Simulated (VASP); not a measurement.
# Li3GaAs2 (P6/mmm) in VASP: notebook, part 2 of 2

VASP 6.6.1. Earlier steps stand in the parts before.

**3. Single point, PBE (species swapped into the RbAu3Se2 type (P-3m1, No. 164))**

INCAR

```
SYSTEM = Li3GaAs2
PREC = Accurate ; ENCUT = 520
EDIFF = 1E-6 ; ISMEAR = 0
SIGMA = 0.1 ; LREAL = .False.
LASPH = .True. ; NELM = 100
ALGO = Fast ; ISIF = 2
LWAVE = .False. ; LCHARG = .True.
GGA = PE ; LELF = .True.
LVHAR = .True. ; NBANDS = 25
```

KPOINTS

```
regular mesh
0
Gamma
  6 6 4
  0 0 0
```

POSCAR

```
Li3GaAs2
1.0
    5.3363071944     -0.0000000029      0.0000000000
   -2.6681535947      4.6213775942      0.0000000000
    0.0000000000      0.0000000000      4.2276368821
Li Ga As
3 1 2
Direct
    0.0000000000      0.5000000000      0.0000000000
    0.5000000000      0.0000000000      0.0000000000
    0.5000000000      0.5000000000      0.0000000000
    0.0000000000      0.0000000000      0.5000000000
    0.3333333333      0.6666666667      0.4999337903
    0.6666666667      0.3333333333      0.5000662097
```

Potentials or basis: VASP PAW PBE potentials, release 64 (Li_sv, Ga_d, As).

The run is started by

```sh
> cat potpaw_PBE.64/Li_sv/POTCAR potpaw_PBE.64/Ga_d/POTCAR potpaw_PBE.64/As/POTCAR > POTCAR
> mpirun -np 1 vasp_std > vasp.out
```

OUTCAR:

```text
SYSTEM = Li3GaAs2
   PREC = Accurate
   ENCUT = 520
   EDIFF = 1E-6
   ISMEAR = 0
   LREAL = .False.
   LASPH = .True.
   NELM = 100
   ISIF = 2
   GGA = PE

 ion  position               nearest neighbor table
   1  0.000  0.500  0.000-   5 2.62   6 2.62   6 2.62   5 2.62
   2  0.500  0.000  0.000-   5 2.62   6 2.62   6 2.62   5 2.62
   3  0.500  0.500  0.000-   5 2.62   6 2.62   6 2.62   5 2.62
   4  0.000  0.000  0.500-
   5  0.333  0.667  0.500-   1 2.62   2 2.62   3 2.62   1 2.62   2 2.62   3 2.62
   6  0.667  0.333  0.500-   1 2.62   2 2.62   3 2.62   1 2.62   2 2.62   3 2.62

  LATTYP: Found a hexagonal cell.
 ALAT       =     5.3363071944
 C/A-ratio  =     0.7922401631

  Lattice vectors:

 A1 = (   5.3363071944,  -0.0000000029,   0.0000000000)
 A2 = (  -2.6681535947,   4.6213775942,   0.0000000000)
 A3 = (   0.0000000000,   0.0000000000,   4.2276368821)

Analysis of symmetry for initial positions (statically):
=====================================================================
 Subroutine PRICEL returns:
 Original cell was already a primitive cell.

 Routine SETGRP: Setting up the symmetry group for a
 hexagonal supercell.

 Subroutine GETGRP returns: Found 12 space group operations
 (whereof 12 operations were pure point group operations)
 out of a pool of 24 trial point group operations.

The static configuration has the point symmetry D_3d.

Analysis of symmetry for dynamics (positions and initial velocities):
=====================================================================
 Subroutine PRICEL returns:
 Original cell was already a primitive cell.

 Routine SETGRP: Setting up the symmetry group for a
 hexagonal supercell.

 Subroutine GETGRP returns: Found 12 space group operations
 (whereof 12 operations were pure point group operations)
 out of a pool of 24 trial point group operations.
[... 128 lines left out ...]
     AMIX_MAG =   1.60;   BMIX_MAG =  1.00
  volume/ion in A,a.u.               =      17.38       117.26
  Fermi-wavevector in a.u.,A,eV,Ry     =   1.104303  2.086830 16.592096  1.219485
  Thomas-Fermi vector in A             =   2.240774
   LORBIT       =      0    0 simple, 1 ext, 2 COOP (PROOUT), +10 PAW based schemes
   GGA     = PE    functional components
   LHFCALC =     F    Hartree Fock is set to
   AEXX    =    0.0000 exact exchange contribution
   IVDW    =     0    specifies the selected vdW correction
   LEPSILON=     F    determine dielectric tensor
   LRPA    =     F    only Hartree local field effects (RPA)
 non-spin polarized calculation
 RMM-DIIS sequential band-by-band and
 Gauss-broadening in eV      SIGMA  =   0.10
  energy-cutoff  :      520.00
  volume of cell :      104.26
 maximum number of plane-waves:      2850
   NGX = 19   NGY = 19   NGZ = 15

 number of electron      32.0000000 magnetization

 Free energy of the ion-electron system (eV)
  ---------------------------------------------------
  ext. energy  EPLUGINS =         0.00000000
  ---------------------------------------------------
  free energy    TOTEN  =       -19.63236677 eV

  energy without entropy =      -19.61671312  energy(sigma->0) =      -19.62453994

 E-fermi :   3.8876     XC(G=0):  -9.3297

 val. band max:        3.8367475638   @ k =   0.5000  -0.0000   0.2500
 cond. band min:       3.9117408602   @ k =   0.1667   0.1667   0.2500
 fundamental gap:      0.0749932964
 Fermi energy:         3.8876093247

 k-point     1 :       0.0000    0.0000    0.0000
  band No.  band energies     occupation
      1     -42.5377      2.00000
      2     -42.4968      2.00000
      3     -42.4968      2.00000
      4     -10.9595      2.00000
      5     -10.9541      2.00000
      6     -10.9541      2.00000
[... 661 lines left out ...]
     24      12.2050      0.00000
     25      12.5360      0.00000

------------------------ aborting loop because EDIFF is reached ----------------------------------------

  FORCE on cell =-STRESS in cart. coord.  units (eV):
  Direction    XX          YY          ZZ          XY          YZ          ZX
  --------------------------------------------------------------------------------------
  -------------------------------------------------------------------------------------
  Total       -0.0733513     -0.0733513      0.0164612      0.0000000      0.0000000      0.0000000
  in kB       -1.1272195     -1.1272195      0.2529661      0.0000000      0.0000000      0.0000000
  external PRESSURE =      -0.6671576 kB  Pullay stress =       0.0000000 kB

 VOLUME and BASIS-vectors are now :
 -----------------------------------------------------------------------------
  energy-cutoff  :      520.00
  volume of cell :      104.26
      direct lattice vectors                 reciprocal lattice vectors
     5.336307194 -0.000000003  0.000000000     0.187395509  0.108192847  0.000000000
    -2.668153595  4.621377594  0.000000000     0.000000000  0.216385695  0.000000000
     0.000000000  0.000000000  4.227636882     0.000000000  0.000000000  0.236538763

 POSITION                                       TOTAL-FORCE (eV/Angst)
 -----------------------------------------------------------------------------------
     -1.33408      2.31069      0.00000         0.000000      0.000000      0.000000
      2.66815     -0.00000      0.00000         0.000000      0.000000      0.000000
      1.33408      2.31069      0.00000         0.000000      0.000000      0.000000
      0.00000      0.00000      2.11382         0.000000      0.000000      0.000000
      0.00000      3.08092      2.11354        -0.000000      0.000000      0.001500
      2.66815      1.54046      2.11410         0.000000     -0.000000     -0.001500
 -----------------------------------------------------------------------------------
    total drift:                               -0.000000      0.000000     -0.000000

  FREE ENERGIE OF THE ION-ELECTRON SYSTEM (eV)
  ---------------------------------------------------
  free  energy   TOTEN  =       -19.6323667660 eV

  energy  without entropy=      -19.6167131179  energy(sigma->0) =      -19.62453994
```

Run time: 1.7 min. Hardware: 1 thread of Intel Xeon 6975P-C (Granite Rapids), shared host; peak memory 0.25 GiB.

Results:

* Free energy: -19.6324 eV
* Band gap on the k mesh: none (metal or under the smearing width)

Levels at points of the mesh, in eV from the Fermi level:
```tsv
k point	band 13	band 14	band 15	band 16	band 17	band 18	band 19	band 20
(0.00, 0.00, 0.00)	-3.34	-3.15	-2.42	-2.42	0.17	1.91	3.21	4.01
(0.50, 0.00, 0.00)	-2.20	-1.35	-0.29	-0.16	0.97	2.35	2.66	2.78
(0.00, 0.00, 0.50)	-3.39	-3.39	-2.80	-1.63	-1.63	0.98	2.23	2.23
(0.50, 0.00, 0.50)	-3.92	-3.56	-1.28	0.09	0.12	1.54	1.96	3.56
```

Caveat: the k mesh is coarse (spacing up to 0.37 Å⁻¹), so the values aren't converged; the cutoff is under 1.25 times the usual one of these potentials, so pressure, stress and relaxed cells hold a basis-set (Pulay) error.

**4. Relaxation of cell and atoms, PBE (species swapped into the RbAu3Se2 type (P-3m1, No. 164))**

INCAR

```
ALGO = Normal
EDIFF = 1E-7
EDIFFG = -0.04
ENCUT = 600
GGA = PE
IBRION = 2
ISIF = 3
ISMEAR = 0
LASPH = T
LCHARG = F
LREAL = F
LWAVE = F
NELM = 100
NSW = 90
PREC = Accurate
SIGMA = 0.1
```

KPOINTS

```
k-points
0
Gamma
  6 6 4
```

POSCAR

```
Li3GaAs2
1.0
    5.3280117300      0.0000000000      0.0000000000
   -2.6640058600      4.6141935100      0.0000000000
    0.0000000000      0.0000000000      4.5380552000
Li Ga As
3 1 2
Direct
    0.0000000000      0.5000000000      0.0000000000
    0.5000000000      0.0000000000      0.0000000000
    0.5000000000      0.5000000000      0.0000000000
    0.0000000000      0.0000000000      0.5000000000
    0.3333333300      0.6666666700      0.6836842300
    0.6666666700      0.3333333300      0.3163157700
```

The run is started by

```sh
> cat potpaw_PBE.64/Li_sv/POTCAR potpaw_PBE.64/Ga_d/POTCAR potpaw_PBE.64/As/POTCAR > POTCAR
> mpirun -np 1 vasp_std > vasp.out
```

Run time: 6.4 min. Hardware: 1 thread of Intel Xeon 6975P-C (Granite Rapids), shared host; peak memory 0.33 GiB.

It converged, with:

- Free energy: -19.6368 eV
- Relaxed volume: 17.30 Å³/atom
- Relaxed cell: a = 5.318 Å, b = 5.318 Å, c = 4.239 Å, α = 90.00°, β = 90.00°, γ = 120.00°
- Space group after relaxing (to 0.05 Å): P6/mmm (No. 191)
- Energy gained by relaxing: 644.0 meV/atom
- Ionic steps: 11
- Pressure after relaxing: 0.0 GPa
- Largest force after relaxing: 0.013 eV/Å
- Band gap on the k mesh: none (metal or under the smearing width)

Forces in eV/Å, atoms in the order of the input:
```
Li   0.000  0.000  0.000
Li   0.000  0.000  0.000
Li   0.000  0.000  0.000
Ga   0.000  0.000  0.000
As   0.000  0.000 -0.013
As   0.000  0.000  0.013
```

Stress tensor (GPa, compression positive):
```
 0.06  0.00  0.00
 0.00  0.06  0.00
 0.00  0.00 -0.26
```

The path:
```
step  energy change (eV)  largest force (eV/Å)  pressure (GPa)  volume (Å³)
   1              0.0000                5.1576            9.38       111.57
   2             -2.1755                2.0889           -1.35       130.07
   3             -2.3569                1.2055           -3.73       137.65
   4             -2.8048                1.1798           -3.63       128.70
   5             -3.7493                0.7107            0.06       104.00
   6             -3.7291                0.2648            4.52        94.63
   7             -3.7854                0.5751            1.84        99.63
   8             -3.7851                0.5398            2.18        98.90
   9             -3.8587                0.0133            0.85       101.56
  10             -3.8593                0.0667            0.74       101.84
  11             -3.8642                0.0125           -0.05       103.82
```

Final structure:
```
CELL_PARAMETERS angstrom
5.31814 0.00000 0.00000
-2.65907 4.60565 0.00000
0.00000 0.00000 4.23851
ATOMIC_POSITIONS crystal
Li 0.00000 0.50000 0.00000
Li 0.50000 0.00000 0.00000
Li 0.50000 0.50000 0.00000
Ga 0.00000 0.00000 0.50000
As 0.33333 0.66667 0.50056
As 0.66667 0.33333 0.49945
```

Levels at points of the mesh, in eV from the Fermi level:
```csv
k point,band 14,band 15,band 16,band 17,band 18,band 19
"(0.00, 0.00, 0.00)",-3.22,-2.44,-2.44,0.14,1.85,3.16
"(0.50, 0.00, 0.00)",-1.40,-0.28,-0.14,0.99,2.31,2.62
"(0.00, 0.00, 0.50)",-3.43,-2.80,-1.66,-1.66,0.98,2.22
"(0.50, 0.00, 0.50)",-3.59,-1.29,0.10,0.15,1.55,1.95
```

Caveat: the cutoff is under 1.25 times the usual one of these potentials, so pressure, stress and relaxed cells hold a basis-set (Pulay) error.

**5. Overview**

| task | cell | k mesh | cutoff (eV) | mesh quality | gap on the mesh (eV) |
| --- | --- | --- | --- | --- | --- |
| single point | species swapped into the RbAu3Se2 type (P-3m1, No. 164) | 12 × 12 × 10 | 520 | not flagged | none |
| single point | species swapped into the RbAu3Se2 type (P-3m1, No. 164) | 6 × 6 × 4 | 520 | coarse | none |
| relaxation of cell and atoms | relaxed from: species swapped into the RbAu3Se2 type (P-3m1, No. 164) | 6 × 6 × 4 | 600 | not flagged | none |

Alike in all rows: level PBE; potentials or basis VASP PAW PBE potentials, release 64 (Li_sv, Ga_d, As); no spin polarisation; smearing gaussian 0.1 eV.

Caveats: some runs use coarse meshes; the cutoff is under 1.25 times the usual one of these potentials, so pressure, stress and relaxed cells hold a basis-set (Pulay) error.

Absolute energies hang on the potentials; compare differences alone.
